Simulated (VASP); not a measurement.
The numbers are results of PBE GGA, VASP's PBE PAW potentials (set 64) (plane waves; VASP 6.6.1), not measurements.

Input for VASP

File KPOINTS:
```
Automatic mesh
0
Gamma
6 6 6
0 0 0
```

**POSCAR**
```
ZnGeP2
1
   -2.6556042408     2.6556042408     5.2321835582
    2.6556042408    -2.6556042408     5.2321835582
    2.6556042408     2.6556042408    -5.2321835582
Zn Ge P
2 2 4
Direct
  0.0000000000   0.0000000000   0.0000000000
  0.7500000000   0.2500000000   0.5000000000
  0.5000000000   0.5000000000   0.0000000000
  0.2500000000   0.7500000000   0.5000000000
  0.8750000000   0.8738123921   0.4988123921
  0.1261876079   0.6250000000   0.0011876079
  0.3750000000   0.3761876079   0.5011876079
  0.6238123921   0.1250000000   0.9988123921
```

**INCAR**
```
ALGO=Normal
EDIFF=1E-6
EDIFFG=-0.02
ENCUT=500
GGA=PE
IBRION=2
ISIF=3
ISMEAR=0
LASPH=.True.
LCHARG=.False.
LMAXMIX=4
LREAL=.False.
LWAVE=.False.
NELM=100
NSW=40
PREC=Accurate
PSTRESS=200
SIGMA=0.05
SYSTEM=ZnGeP2
```

POTCAR, in this order: Zn Ge_d P (PBE.64 set). Program: vasp_std.

Energy and stress use the plane-wave basis of the starting cell.

**Question.** Estimate the energy per atom (σ→0), volume per atom, band gap (on the k-mesh).

**Answer.** 
```
Quantity                           Value
------------------------  --------------
energy per atom (σ→0)     -4.142 eV/atom
band gap (on the k-mesh)         1.01 eV
volume per atom            17.14 Å³/atom
```

OSZICAR:
```
...
   5 F= -.16018621E+02 E0= -.16018621E+02  d E =-.196402E-02
       N       E                     dE             d eps       ncg     rms          rms(c)
DAV:   1    -0.331320227998E+02    0.20137E-02   -0.69138E-03  2586   0.347E-01    0.512E-02
DAV:   2    -0.331320688775E+02   -0.46078E-04   -0.68423E-04  3304   0.185E-01    0.310E-02
DAV:   3    -0.331320655561E+02    0.33214E-05   -0.38244E-05  2991   0.659E-02    0.170E-02
DAV:   4    -0.331320640518E+02    0.15044E-05   -0.11817E-05  3000   0.261E-02    0.762E-03
DAV:   5    -0.331320643996E+02   -0.34784E-06   -0.21173E-06  1856   0.123E-02
   6 F= -.16018774E+02 E0= -.16018774E+02  d E =-.211681E-02
```

The compound is ZnGeP2 in the chalcopyrite structure. This run relaxes it under an external pressure of 20 GPa. Symmetry was kept, so distortions that lower it aren't found.
